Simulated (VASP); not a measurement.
GW runs with VASP on AlSb (zinc blende), on PBE orbitals with a Kohn-Sham gap of 1.21 eV on the mesh.

AlSb is taken in the cubic space group F-43m (No. 216), the zinc blende structure, Pearson symbol cF8. Lattice parameters: a = b = c = 6.1400 Å, α = β = γ = 90.00°. Al on 4a sees 4 Sb at 2.659 Å (tetrahedral). Sb on 4d is surrounded by 4 Al at 2.659 Å (tetrahedral). (Neighbours: up to the widest gap in distance over summed covalent radii, below 1.35, at either atom; cation-cation and far metal-metal contacts left out.)
(The calculation used a cell of 2 atoms; values per cell refer to that cell.)

Settings: PREC = Normal, 350 eV cut-off, 4×4×4 Γ-centred mesh, Gaussian smearing of 0.010 eV, potentials Al_GW Sb_d_GW.

The mesh is coarse and the basis finite, so the quasiparticle values are not converged. Unless said otherwise, spin-orbit coupling is left out, though it shifts the bands of the heavy elements here.

```csv
run,level,NBANDS,ENCUTGW (eV),QP gap (eV),smallest direct QP gap (eV)
run 1,"G0W0@PBE, 1 step(s)",100,150,1.60,2.36
run 2,"G0W0@PBE, 1 step(s)",240,250,1.73,2.42
run 3,"G0W0@PBE, 1 step(s)",320,300,…,…
```

Question: Complete the blanks.

Answer: 
- run 3, QP gap (eV): 1.76
- run 3, smallest direct QP gap (eV): 2.43

Left out are failed runs and those that VASP or the mesh makes unfit.

The compound is AlSb in the zinc blende structure. The cell was not relaxed at this level.
